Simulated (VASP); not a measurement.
# LuP (Fm-3m) in VASP: a series of runs

Runs on LuP. Level: LDA. Tasks: single point, relaxation of cell and atoms.

All numbers are computed with VASP 6.6.1; they aren't measurements. Logs are shortened: lines on timing, memory, paths and dates and some standing lists are left out, and cuts for length are marked.

## (1) The cell of the first run

Symmetry: Fm-3m, No. 225, cubic system. The conventional cell has a = 5.391 Å, b = 5.391 Å, c = 5.391 Å, α = 90.00°, β = 90.00°, γ = 90.00°. Lu (site symmetry m-3m) has 6 P at 2.70 Å within 3.6 Å. P (site symmetry m-3m) has 6 Lu at 2.70 Å within 3.6 Å.

## (2) Single point, LDA

The input, INCAR:

```
ALGO = Normal ; EDIFF = 1E-6
ENCUT = 600 ; GGA = CA
GGA_COMPAT = False ; ISIF = 2
ISMEAR = 1 ; LASPH = True
LCHARG = False ; LREAL = False
LWAVE = False ; NBANDS = 22
NELM = 120 ; PREC = Accurate
SIGMA = 0.05
```

The input, KPOINTS:

```
k-points
0
Gamma
  13 13 13
```

The input, POSCAR:

```
LuP
1.0
    0.0000000000      2.6954828810      2.6954828810
    2.6954828810      0.0000000000      2.6954828810
    2.6954828810      2.6954828810      0.0000000000
Lu P
1 1
Direct
    0.0000000000      0.0000000000      0.0000000000
    0.5000000000      0.5000000000      0.5000000000
```

Potentials or basis: VASP PAW PBE potentials, release 64 (Lu, P).

Started as:

```bash
$ cat potpaw_PBE.64/Lu/POTCAR potpaw_PBE.64/P/POTCAR > POTCAR
$ mpirun -np 1 vasp_std > vasp.out
```

OUTCAR:

```text
EDIFF = 1E-6
   ENCUT = 600
   GGA = CA
   ISIF = 2
   ISMEAR = 1
   LASPH = True
   LREAL = False
   NELM = 120
   PREC = Accurate

 ion  position               nearest neighbor table
   1  0.000  0.000  0.000-   2 2.70   2 2.70   2 2.70   2 2.70   2 2.70   2 2.70
   2  0.500  0.500  0.500-   1 2.70   1 2.70   1 2.70   1 2.70   1 2.70   1 2.70

  LATTYP: Found a face centered cubic cell.
 ALAT       =     5.3909657620

  Lattice vectors:

 A1 = (   0.0000000000,   2.6954828810,   2.6954828810)
 A2 = (   2.6954828810,   0.0000000000,   2.6954828810)
 A3 = (   2.6954828810,   2.6954828810,   0.0000000000)

Analysis of symmetry for initial positions (statically):
=====================================================================
 Subroutine PRICEL returns:
 Original cell was already a primitive cell.

 Routine SETGRP: Setting up the symmetry group for a
 face centered cubic supercell.

 Subroutine GETGRP returns: Found 48 space group operations
 (whereof 48 operations were pure point group operations)
 out of a pool of 48 trial point group operations.

The static configuration has the point symmetry O_h .

Analysis of symmetry for dynamics (positions and initial velocities):
=====================================================================
 Subroutine PRICEL returns:
 Original cell was already a primitive cell.

 Routine SETGRP: Setting up the symmetry group for a
 face centered cubic supercell.

 Subroutine GETGRP returns: Found 48 space group operations
 (whereof 48 operations were pure point group operations)
 out of a pool of 48 trial point group operations.

The dynamic configuration has the point symmetry O_h .

 Subroutine INISYM returns: Found 48 space group operations
 (whereof 48 operations are pure point group operations),
 and found     1 'primitive' translations

----------------------------------------------------------------------------------------

                                     Primitive cell

  volume of cell :      39.1688

  direct lattice vectors                    reciprocal lattice vectors
     0.000000000  2.695482881  2.695482881    -0.185495520  0.185495520  0.185495520
     2.695482881  0.000000000  2.695482881     0.185495520 -0.185495520  0.185495520
     2.695482881  2.695482881  0.000000000     0.185495520  0.185495520 -0.185495520

  length of vectors
     3.811988447  3.811988447  3.811988447     0.321287666  0.321287666  0.321287666

  position of ions in fractional coordinates (direct lattice)
     0.000000000  0.000000000  0.000000000
     0.500000000  0.500000000  0.500000000

  ion indices of the primitive-cell ions
   primitive index   ion index
                 1           1
                 2           2

----------------------------------------------------------------------------------------

 KPOINTS: k-points

Automatic generation of k-mesh.
 Grid dimensions read from file:
 generate k-points for:   13   13   13

 Generating k-lattice:

  Cartesian coordinates                     Fractional coordinates (reciprocal lattice)
    -0.014268886  0.014268886  0.014268886     0.076923077  0.000000000  0.000000000
     0.014268886 -0.014268886  0.014268886     0.000000000  0.076923077  0.000000000
     0.014268886  0.014268886 -0.014268886     0.000000000  0.000000000  0.076923077

  Length of vectors
     0.024714436  0.024714436  0.024714436

  Shift w.r.t. Gamma in fractional coordinates (k-lattice)
     0.000000000  0.000000000  0.000000000

 Subroutine IBZKPT returns following result:
 ===========================================

 Found     84 irreducible k-points:

 Following reciprocal coordinates:
            Coordinates               Weight
  0.000000  0.000000  0.000000      1.000000
  0.076923  0.000000  0.000000      8.000000
  0.153846  0.000000  0.000000      8.000000
  0.230769  0.000000  0.000000      8.000000
  0.307692  0.000000  0.000000      8.000000
  0.384615  0.000000  0.000000      8.000000
[... 16 lines left out ...]
  0.384615  0.153846  0.000000     24.000000
  0.461538  0.153846  0.000000     24.000000
 [... further k-points ...]
   k-points           NKPTS =     84   k-points in BZ     NKDIM =     84   number of bands    NBANDS=     22
   number of dos      NEDOS =    301   number of ions     NIONS =      2
   total plane-waves  NPLWV =  27000
   dimension x,y,z NGX =    30 NGY =   30 NGZ =   30
   dimension x,y,z NGXF=    60 NGYF=   60 NGZF=   60
   ions per type =               1   1
   NGX,Y,Z   is equivalent  to a cutoff of  13.08, 13.08, 13.08 a.u.
   NGXF,Y,Z  is equivalent  to a cutoff of  26.17, 26.17, 26.17 a.u.
 SYSTEM =  unknown system
   PREC   = accura    normal or accurate (medium, high low for compatibility)
   ISTART =      0    job   : 0-new  1-cont  2-samecut
   ICHARG =      2    charge: 1-file 2-atom 10-const
   ISPIN  =      1    spin polarized calculation?
   LNONCOLLINEAR =      F non collinear calculations
   LSORBIT =      F    spin-orbit coupling
   LASPH  =      T    aspherical Exc in radial PAW
   ENCUT  =  600.0 eV  44.10 Ry    6.64 a.u.   7.61  7.61  7.61*2*pi/ulx,y,z
   NELM   =    120;   NELMIN=  2; NELMDL= -5     # of ELM steps
   EDIFF  = 0.1E-05   stopping-criterion for ELM
   LREAL  =      F    real-space projection
   EDIFFG = 0.1E-04   stopping-criterion for IOM
   NSW    =      0    number of steps for IOM
   IBRION =     -1    ionic relax: 0-MD 1-quasi-New 2-CG
   NFREE  =      0    steps in history (QN), initial steepest desc. (CG)
   ISIF   =      2    stress and relaxation
   ISYM   =      2    0-nonsym 1-usesym 2-fastsym
   POTIM  = 0.5000    time-step for ionic-motion
   TEBEG  =    0.0;   TEEND  =   0.0 temperature during run
   PSTRESS=    0.0 pullay stress
   NELECT =      30.0000    total number of electrons
   NUPDOWN=      -1.0000    fix difference up-down
   EMIN   =  10.00;   EMAX   =-10.00  energy-range for DOS
   EFERMI =   0.00;   METHOD = LEGACY
   ISMEAR =     1;   SIGMA  =   0.05  broadening in eV -4-tet -1-fermi 0-gaus
   EFERMI_NEDOS =   21; number of points for ismear=-14 and -15
   IALGO  =     38    algorithm
   IMIX   =      4    mixing-type and parameters
     AMIX     =   0.40;   BMIX     =  1.00
     AMIX_MAG =   1.60;   BMIX_MAG =  1.00
  volume/ion in A,a.u.               =      19.58       132.16
  Fermi-wavevector in a.u.,A,eV,Ry     =   1.497851  2.830528 30.525463  2.243558
  Thomas-Fermi vector in A             =   2.609686
   LORBIT       =      0    0 simple, 1 ext, 2 COOP (PROOUT), +10 PAW based schemes
   GGA     = CA    functional components
   LHFCALC =     F    Hartree Fock is set to
   AEXX    =    0.0000 exact exchange contribution
   IVDW    =     0    specifies the selected vdW correction
   LEPSILON=     F    determine dielectric tensor
   LRPA    =     F    only Hartree local field effects (RPA)
 non-spin polarized calculation
 Methfessel and Paxton  Order N= 1 SIGMA  =   0.05
  energy-cutoff  :      600.00
  volume of cell :       39.17
 maximum number of plane-waves:      1325
   NGX = 15   NGY = 15   NGZ = 15

 number of electron      30.0000001 magnetization

 Free energy of the ion-electron system (eV)
  ---------------------------------------------------
  ext. energy  EPLUGINS =         0.00000000
  ---------------------------------------------------
  free energy    TOTEN  =       -14.48665556 eV

  energy without entropy =      -14.48659747  energy(sigma->0) =      -14.48663620

 E-fermi :   4.2710     XC(G=0): -11.6072

 val. band max:        4.2288439718   @ k =  -0.0769   0.0769   0.0000
 cond. band min:       4.2792909012   @ k =   0.4615   0.3846   0.0000
 fundamental gap:      0.0504469294
 Fermi energy:         4.2709889529

 k-point     1 :       0.0000    0.0000    0.0000
  band No.  band energies     occupation
      1     -50.8049      2.00000
      2     -21.6360      2.00000
      3     -21.6360      2.00000
      4     -21.6360      2.00000
      5      -6.9827      2.00000
      6      -0.0771      2.00000
[... 14 lines left out ...]
     21       9.3388      0.00000
     22      13.3095      0.00000

 k-point     2 :       0.0769    0.0000    0.0000
  band No.  band energies     occupation
      1     -50.8044      2.00000
      2     -21.6513      2.00000
      3     -21.6376      2.00000
      4     -21.6376      2.00000
      5      -6.8875      2.00000
      6      -0.0817      2.00000
[... 14 lines left out ...]
     21       9.7610      0.00000
     22      13.6102      0.00000

 k-point     3 :       0.1538    0.0000    0.0000
  band No.  band energies     occupation
      1     -50.8030      2.00000
      2     -21.6934      2.00000
      3     -21.6419      2.00000
      4     -21.6419      2.00000
      5      -6.6111      2.00000
      6      -0.0963      2.00000
[... 14 lines left out ...]
     21      10.7587      0.00000
     22      14.3923      0.00000

 k-point     4 :       0.2308    0.0000    0.0000
  band No.  band energies     occupation
      1     -50.8011      2.00000
      2     -21.7519      2.00000
      3     -21.6481      2.00000
      4     -21.6481      2.00000
      5      -6.1815      2.00000
      6      -0.1253      2.00000
[... 14 lines left out ...]
     21      11.7852      0.00000
     22      14.7958      0.00000

 k-point     5 :       0.3077    0.0000    0.0000
  band No.  band energies     occupation
      1     -50.7991      2.00000
      2     -21.8129      2.00000
      3     -21.6546      2.00000
      4     -21.6546      2.00000
      5      -5.6496      2.00000
      6      -0.1963      2.00000
[... 417 lines left out ...]
 k-point    22 :       0.3077    0.1538    0.0000
  band No.  band energies     occupation
      1     -50.7992      2.00000
      2     -21.7761      2.00000
      3     -21.6713      2.00000
      4     -21.6684      2.00000
      5      -5.8420      2.00000
      6      -0.1207      2.00000
[... 14 lines left out ...]
     21      12.8455      0.00000
     22      15.0299      0.00000

 k-point    23 :       0.3846    0.1538    0.0000
  band No.  band energies     occupation
      1     -50.7974      2.00000
      2     -21.8235      2.00000
      3     -21.6786      2.00000
      4     -21.6763      2.00000
      5      -5.3933      2.00000
      6      -0.1783      2.00000
[... 14 lines left out ...]
     21      11.9218      0.00000
     22      14.6235      0.00000

 k-point    24 :       0.4615    0.1538    0.0000
  band No.  band energies     occupation
      1     -50.7961      2.00000
      2     -21.8579      2.00000
      3     -21.6895      2.00000
      4     -21.6773      2.00000
      5      -4.9873      2.00000
      6      -0.3392      2.00000
[... 14 lines left out ...]
     21      12.4979      0.00000
     22      14.1373      0.00000

 [... further k-points ...]

------------------------ aborting loop because EDIFF is reached ----------------------------------------

  FORCE on cell =-STRESS in cart. coord.  units (eV):
  Direction    XX          YY          ZZ          XY          YZ          ZX
  --------------------------------------------------------------------------------------
  -------------------------------------------------------------------------------------
  Total        0.1804642      0.1804642      0.1804642     -0.0000000      0.0000000     -0.0000000
  in kB        7.3817921      7.3817921      7.3817921     -0.0000000      0.0000000     -0.0000000
  external PRESSURE =       7.3817921 kB  Pullay stress =       0.0000000 kB

 VOLUME and BASIS-vectors are now :
 -----------------------------------------------------------------------------
  energy-cutoff  :      600.00
  volume of cell :       39.17
      direct lattice vectors                 reciprocal lattice vectors
     0.000000000  2.695482881  2.695482881    -0.185495520  0.185495520  0.185495520
     2.695482881  0.000000000  2.695482881     0.185495520 -0.185495520  0.185495520
     2.695482881  2.695482881  0.000000000     0.185495520  0.185495520 -0.185495520

 POSITION                                       TOTAL-FORCE (eV/Angst)
 -----------------------------------------------------------------------------------
      0.00000      0.00000      0.00000        -0.000000     -0.000000      0.000000
      2.69548      2.69548      2.69548         0.000000      0.000000      0.000000
 -----------------------------------------------------------------------------------
    total drift:                               -0.000000      0.000000      0.000000

  FREE ENERGIE OF THE ION-ELECTRON SYSTEM (eV)
  ---------------------------------------------------
  free  energy   TOTEN  =       -14.4866555622 eV

  energy  without entropy=      -14.4865974711  energy(sigma->0) =      -14.48663620
```

Wall time 38 s (1 thread of Intel Xeon 6975P-C (Granite Rapids), shared host); peak memory 0.23 GiB.

What came out:

```
Free energy            : -14.4867 eV
Pressure               : 0.7 GPa
Band gap on the k mesh : zero (bands 15 and 16 overlap by 1.42 eV)
```

Levels at points of the mesh, in eV from the Fermi level:
```tsv
k point	band 13	band 14	band 15	band 16	band 17	band 18
(0.00, 0.00, 0.00)	0.86	0.86	0.86	1.54	1.54	1.54
```

Caveat: the PAW data sets were made with another functional, which shifts forces and pressure a little; spin-orbit coupling is left out, which moves the levels of the heavy elements.

## (3) Relaxation of cell and atoms, LDA

This run uses another cell than the first one, of 20.23 Å³/atom.

The input, INCAR:

```
SYSTEM = LuP
  PREC = Accurate
  ENCUT = 600
  EDIFF = 1E-7
  ISMEAR = 1
  SIGMA = 0.05
  LREAL = .FALSE.
  LASPH = .TRUE.
  NELM = 120
  ALGO = Normal
  ISIF = 3
  LWAVE = .FALSE.
  LCHARG = .FALSE.
  GGA = CA
  IBRION = 2
  NSW = 80
  EDIFFG = -0.02
  GGA_COMPAT = .FALSE.
  NELMIN = 4
```

The input, KPOINTS:

```
regular mesh
0
G
  13 13 13
  0 0 0
```

The input, POSCAR:

```
LuP
1.0
    0.0000000000      2.7250000000      2.7250000000
    2.7250000000      0.0000000000      2.7250000000
    2.7250000000      2.7250000000      0.0000000000
Lu P
1 1
Direct
    0.0000000000      0.0000000000      0.0000000000
    0.5000000000      0.5000000000      0.5000000000
```

Potentials or basis: VASP PAW PBE potentials, release 64 (Lu, P).

Started as:

```bash
$ cat potpaw_PBE.64/Lu/POTCAR potpaw_PBE.64/P/POTCAR > POTCAR
$ mpirun -np 1 vasp_std > vasp.out
```

Run time: 1.8 min. Hardware: 1 thread of Intel Xeon 6975P-C (Granite Rapids), shared host; peak memory 0.22 GiB.

Results (log left out):

| Property | Result |
| --- | --- |
| Free energy | -14.4875 eV |
| Relaxed volume | 19.74 Å³/atom |
| Relaxed cell | a = 3.822 Å, b = 3.822 Å, c = 3.822 Å, α = 60.00°, β = 60.00°, γ = 60.00° |
| Space group after relaxing (to 0.1 Å) | Fm-3m (No. 225) |
| Energy gained by relaxing | 3.8 meV/atom |
| Ionic steps | 3 |
| Pressure after relaxing | 0.1 GPa |
| Band gap on the k mesh | zero (bands 15 and 16 overlap by 1.40 eV) |

The path:
| step | energy change (eV) | largest force (eV/Å) | pressure (GPa) | volume (Å³) |
| --- | --- | --- | --- | --- |
| 1 | 0.0000 | 0.0000 | -2.36 | 40.47 |
| 2 | -0.0033 | 0.0000 | 1.94 | 38.75 |
| 3 | -0.0076 | 0.0000 | 0.06 | 39.47 |

Final structure:
```yaml
crystal:
  lattice:
    - [0.00000, 2.70240, 2.70240]
    - [2.70240, 0.00000, 2.70240]
    - [2.70240, 2.70240, 0.00000]
  atoms:
    - { symbol: Lu, position: [0.00000, 0.00000, 0.00000] }
    - { symbol: P, position: [0.50000, 0.50000, 0.50000] }
```

Levels at points of the mesh, in eV from the Fermi level:
| k point | band 13 | band 14 | band 15 | band 16 | band 17 | band 18 |
| --- | --- | --- | --- | --- | --- | --- |
| (0.00, 0.00, 0.00) | 0.83 | 0.83 | 0.83 | 1.54 | 1.54 | 1.54 |

Caveat: the PAW data sets were made with another functional, which shifts forces and pressure a little; spin-orbit coupling is left out, which moves the levels of the heavy elements.

The gap in the log of VASP goes by the Fermi energy; the results here count the filled bands.